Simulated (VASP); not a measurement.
All values below come from PBE GGA, VASP's PBE PAW potentials (set 64) (plane waves; VASP).

VASP input:

### INCAR
```
# general
SYSTEM =Cu16Cl
PREC   =Normal
ENCUT  =400
LREAL  =.FALSE.   # projection in real space or not
LASPH  =.TRUE.   # aspherical one-centre terms

# electronic loop
EDIFF  =1E-5
NELM   =100   # most electronic steps
NELMIN =4
ALGO   =Normal
LMAXMIX=4

# smearing
ISMEAR =1   # Methfessel-Paxton
SIGMA  =0.1   # width (eV)

# functional
GGA    =PE

# ions
IBRION =2   # conjugate gradients
NSW    =120
ISIF   =2   # forces and stress, cell fixed
EDIFFG =-0.03

# output
LWAVE  =.TRUE.
LCHARG =.FALSE.

# other
LDIPOL =.TRUE.
IDIPOL =3
DIPOL  =0.5 0.5 0.5
```

**POSCAR**
```
Cu16Cl
1.0
  5.1357214723   0.0000000000   0.0000000000
  2.5678602332   4.4476652414   0.0000000000
  0.0000000000   0.0000000000  20.3733409520
Cu Cl
16 1
Direct
  0.0000000000   0.0000000000   0.3480578974
  0.5001637184   0.9996725631   0.3472606824
  0.9996725631   0.5001637184   0.3472606824
  0.5001637184   0.5001637184   0.3472606824
  0.1667373315   0.1667373315   0.4497068646
  0.6665263369   0.1667373315   0.4497068646
  0.1667373315   0.6665263369   0.4497068646
  0.6666670000   0.6666670000   0.4498340666
  0.8340050054   0.3319889893   0.5518595157
  0.3333330000   0.3333330000   0.5514828677
  0.8340050054   0.8340050054   0.5518595157
  0.3319889893   0.8340050054   0.5518595157
  0.0000000000   0.0000000000   0.6550946090
  0.4998136026   0.0003727948   0.6525263189
  0.0003727948   0.4998136026   0.6525263189
  0.4998136026   0.4998136026   0.6525263189
  0.0000000000   0.0000000000   0.7613774146
```

File KPOINTS:
```
K-points
0
Gamma
  6 6 1
0 0 0
```

POTCAR, in this order: Cu Cl (PBE.64 set). Program: vasp_std.

Output

File OUTCAR:
```
 ion  position               nearest neighbor table
   1  0.000  0.000  0.348-   7 2.55   6 2.55   5 2.55   3 2.57   3 2.57   2 2.57   2 2.57   4 2.57
                             4 2.57
   2  0.500  1.000  0.347-   5 2.56   6 2.56   8 2.56   4 2.57   3 2.57   1 2.57   1 2.57   4 2.57
                             3 2.57
   3  1.000  0.500  0.347-   5 2.56   7 2.56   8 2.56   4 2.57   2 2.57   1 2.57   1 2.57   4 2.57
                             2 2.57
   4  0.500  0.500  0.347-   6 2.56   7 2.56   8 2.56   2 2.57   3 2.57   1 2.57   1 2.57   2 2.57
                             3 2.57
   5  0.167  0.167  0.450-   1 2.55  10 2.55  12 2.55   9 2.55   3 2.56   2 2.56   7 2.57   6 2.57
                             8 2.57   8 2.57   7 2.57   6 2.57
   6  0.667  0.167  0.450-   1 2.55  10 2.55   9 2.55  11 2.55   4 2.56   2 2.56   5 2.57   7 2.57
                             8 2.57   8 2.57   5 2.57   7 2.57
   7  0.167  0.667  0.450-   1 2.55  10 2.55  12 2.55  11 2.55   4 2.56   3 2.56   5 2.57   6 2.57
                             8 2.57   8 2.57   5 2.57   6 2.57
   8  0.667  0.667  0.450-  11 2.56   9 2.56  12 2.56   2 2.56   3 2.56   4 2.56   6 2.57   6 2.57
                             7 2.57   7 2.57   5 2.57   5 2.57
   9  0.834  0.332  0.552-  16 2.53  15 2.53   6 2.55   5 2.55   8 2.56  11 2.56  12 2.56  10 2.57
                            10 2.57  13 2.57  11 2.58  12 2.58
  10  0.333  0.333  0.551-  14 2.54  15 2.54  16 2.54   5 2.55   7 2.55   6 2.55  12 2.57  12 2.57
                             9 2.57   9 2.57  11 2.57  11 2.57
  11  0.834  0.834  0.552-  15 2.53  14 2.53   6 2.55   7 2.55   8 2.56   9 2.56  12 2.56  10 2.57
                            10 2.57  13 2.57   9 2.58  12 2.58
  12  0.332  0.834  0.552-  16 2.53  14 2.53   7 2.55   5 2.55   8 2.56  11 2.56   9 2.56  10 2.57
                            10 2.57  13 2.57  11 2.58   9 2.58
...
```

OSZICAR:
```
       N       E                     dE             d eps       ncg     rms          rms(c)
DAV:   1     0.168286455398E+04    0.16829E+04   -0.67345E+04  1526   0.186E+03
DAV:   2     0.181298756489E+03   -0.15016E+04   -0.14587E+04  1526   0.440E+02
DAV:   3    -0.492785224289E+02   -0.23058E+03   -0.21488E+03  1625   0.216E+02
DAV:   4    -0.721109149616E+02   -0.22832E+02   -0.21816E+02  2167   0.724E+01
DAV:   5    -0.728915656753E+02   -0.78065E+00   -0.77823E+00  2108   0.142E+01    0.304E+01
DAV:   6    -0.656604563524E+02    0.72311E+01   -0.16620E+02  1732   0.138E+02    0.174E+01
DAV:   7    -0.591256850929E+02    0.65348E+01   -0.38970E+01  1770   0.970E+01    0.609E+00
DAV:   8    -0.593256800065E+02   -0.19999E+00   -0.16276E+01  2132   0.736E+01    0.357E+00
DAV:   9    -0.592022416584E+02    0.12344E+00   -0.77119E+00  2452   0.502E+01    0.309E+00
DAV:  10    -0.591448150880E+02    0.57427E-01   -0.22676E+00  1932   0.261E+01    0.224E+00
DAV:  11    -0.591307709289E+02    0.14044E-01   -0.71067E-01  1804   0.108E+01    0.150E+00
DAV:  12    -0.591228335973E+02    0.79373E-02   -0.22568E-01  1676   0.746E+00    0.914E-01
DAV:  13    -0.591144141890E+02    0.84194E-02   -0.53904E-02  1796   0.329E+00    0.561E-01
DAV:  14    -0.591136940422E+02    0.72015E-03   -0.73839E-02  1815   0.313E+00    0.420E-01
DAV:  15    -0.591125488040E+02    0.11452E-02   -0.10809E-02  1732   0.139E+00    0.278E-01
DAV:  16    -0.591119277538E+02    0.62105E-03   -0.16992E-03  1820   0.695E-01    0.201E-01
DAV:  17    -0.591115579110E+02    0.36984E-03   -0.11759E-03  1925   0.570E-01    0.167E-01
DAV:  18    -0.591113260485E+02    0.23186E-03   -0.12690E-03  2044   0.575E-01    0.107E-01
DAV:  19    -0.591113109356E+02    0.15113E-04   -0.30516E-04  2380   0.216E-01    0.791E-02
DAV:  20    -0.591113390570E+02   -0.28121E-04   -0.10050E-04  1676   0.150E-01    0.686E-02
DAV:  21    -0.591115774824E+02   -0.23843E-03   -0.25031E-04  2134   0.269E-01    0.495E-02
DAV:  22    -0.591117461370E+02   -0.16865E-03   -0.96646E-05  1516   0.213E-01    0.264E-02
DAV:  23    -0.591118054602E+02   -0.59323E-04   -0.10026E-04  1951   0.846E-02    0.177E-02
DAV:  24    -0.591119252286E+02   -0.11977E-03   -0.80429E-05  1624   0.790E-02    0.181E-02
DAV:  25    -0.591119677617E+02   -0.42533E-04   -0.12879E-05  1050   0.695E-02    0.957E-03
DAV:  26    -0.591119786216E+02   -0.10860E-04   -0.10671E-05  1063   0.286E-02    0.671E-03
DAV:  27    -0.591119837129E+02   -0.50913E-05   -0.46965E-06   954   0.215E-02
   1 F= -.59111984E+02 E0= -.59106236E+02  d E =-.591120E+02
       N       E                     dE             d eps       ncg     rms          rms(c)
DAV:   1    -0.591120489035E+02   -0.70282E-04   -0.95181E-02  1600   0.997E-01    0.661E-02
DAV:   2    -0.591122760907E+02   -0.22719E-03   -0.24865E-03  2312   0.332E-01    0.336E-02
DAV:   3    -0.591123186094E+02   -0.42519E-04   -0.79940E-04  1844   0.613E-01    0.439E-02
DAV:   4    -0.591122735128E+02    0.45097E-04   -0.47210E-04  1623   0.478E-01    0.174E-02
DAV:   5    -0.591122718154E+02    0.16974E-05   -0.47237E-05  1002   0.139E-01
   2 F= -.59112272E+02 E0= -.59106553E+02  d E =-.288103E-03
```

### OUTCAR
```
------------------------ aborting loop because EDIFF is reached ----------------------------------------
  FORCE on cell =-STRESS in cart. coord.  units (eV):
  Direction    XX          YY          ZZ          XY          YZ          ZX
  --------------------------------------------------------------------------------------
  Total       -3.5949217     -3.5949217     -0.8620305      0.0000004     -0.0000000      0.0000000
  in kB      -12.3766815    -12.3766814     -2.9678188      0.0000014     -0.0000000      0.0000000
  external PRESSURE =      -9.2403939 kB  Pullay stress =       0.0000000 kB
  volume of cell :      465.37
      direct lattice vectors                 reciprocal lattice vectors
     5.135721472  0.000000000  0.000000000     0.194714609 -0.112418511  0.000000000
     2.567860233  4.447665241  0.000000000     0.000000000  0.224837065  0.000000000
     0.000000000  0.000000000 20.373340952     0.000000000  0.000000000  0.049083751
 POSITION                                       TOTAL-FORCE (eV/Angst)
 -----------------------------------------------------------------------------------
      5.13572      0.00000      7.09091        -0.000000      0.000000     -0.003882
      5.13572      4.44645      7.07564        -0.000000      0.002391      0.005723
      6.41860      2.22444      7.07564         0.002070     -0.001195      0.005723
      3.85284      2.22444      7.07564        -0.002070     -0.001195      0.005723
      1.28504      0.74192      9.16120         0.003338      0.001927     -0.004368
      3.85069      0.74192      9.16120        -0.003338      0.001927     -0.004368
      2.56786      2.96384      9.16120         0.000000     -0.003854     -0.004368
      5.13572      2.96511      9.16245        -0.000000      0.000000     -0.019155
      5.13572      1.47617     11.24327         0.000000     -0.000456     -0.008365
      2.56786      1.48255     11.23712        -0.000000      0.000000      0.016780
      6.42518      3.70958     11.24327         0.000395      0.000228     -0.008365
      3.84626      3.70958     11.24327        -0.000395      0.000228     -0.008365
      5.13572      0.00000     13.34523        -0.000000      0.000000      0.001183
      2.56786      0.00102     13.29431         0.000000     -0.006948      0.004952
      1.28481      2.22332     13.29431        -0.006017      0.003474      0.004952
      3.85091      2.22332     13.29431         0.006017      0.003474      0.004952
      5.13572      0.00000     15.51334        -0.000000      0.000000      0.011245
 -----------------------------------------------------------------------------------
    total drift:                                0.000016      0.000009     -0.017734
  FREE ENERGIE OF THE ION-ELECTRON SYSTEM (eV)
  ---------------------------------------------------
  free  energy   TOTEN  =       -59.1122718154 eV

  energy  without entropy=      -59.0951152841  energy(sigma->0) =      -59.10655297

 reached required accuracy - stopping structural energy minimisation
```
(Selected blocks of OUTCAR.)

**CONTCAR**
```
Cu16Cl
   1.00000000000000
     5.1357214723000002    0.0000000000000000    0.0000000000000000
     2.5678602331999998    4.4476652414000002    0.0000000000000000
     0.0000000000000000    0.0000000000000000   20.3733409519999995
  Cu              Cl
    16     1
Direct
     1.0000000000000000    0.0000000000000000    0.3480482545532254
     0.5001363249675181    0.9997273499649690    0.3472989702525183
     0.9997273499649690    0.5001363249675181    0.3472989702525183
     0.5001363249675181    0.5001363249675181    0.3472989702525183
     0.1668103869089599    0.1668103869089599    0.4496661121198904
     0.6663802260820830    0.1668103869089599    0.4496661121198904
     0.1668103869089599    0.6663802260820830    0.4496661121198904
     0.6666669999999968    0.6666669999999968    0.4497275352506444
     0.8340507626736239    0.3318974747527565    0.5518619648127395
     0.3333330000000032    0.3333330000000032    0.5515598569233832
     0.8340507626736239    0.8340507626736239    0.5518619648127395
     0.3318974747527565    0.8340507626736239    0.5518619648127395
     1.0000000000000000    0.0000000000000000    0.6550341342539064
     0.4998856223208230    0.0002287553583540    0.6525344043116843
     0.0002287553583540    0.4998856223208230    0.6525344043116843
     0.4998856223208230    0.4998856223208230    0.6525344043116843
     1.0000000000000000    0.0000000000000000    0.7614528646283555
```

The cell is a thin slab with vacuum, built from Cu (fcc): (111) face, Cl adsorbed on top of a Cu atom. Symmetry holds the Cl at this site during the relaxation; it isn't the stable one, which is a threefold hollow.
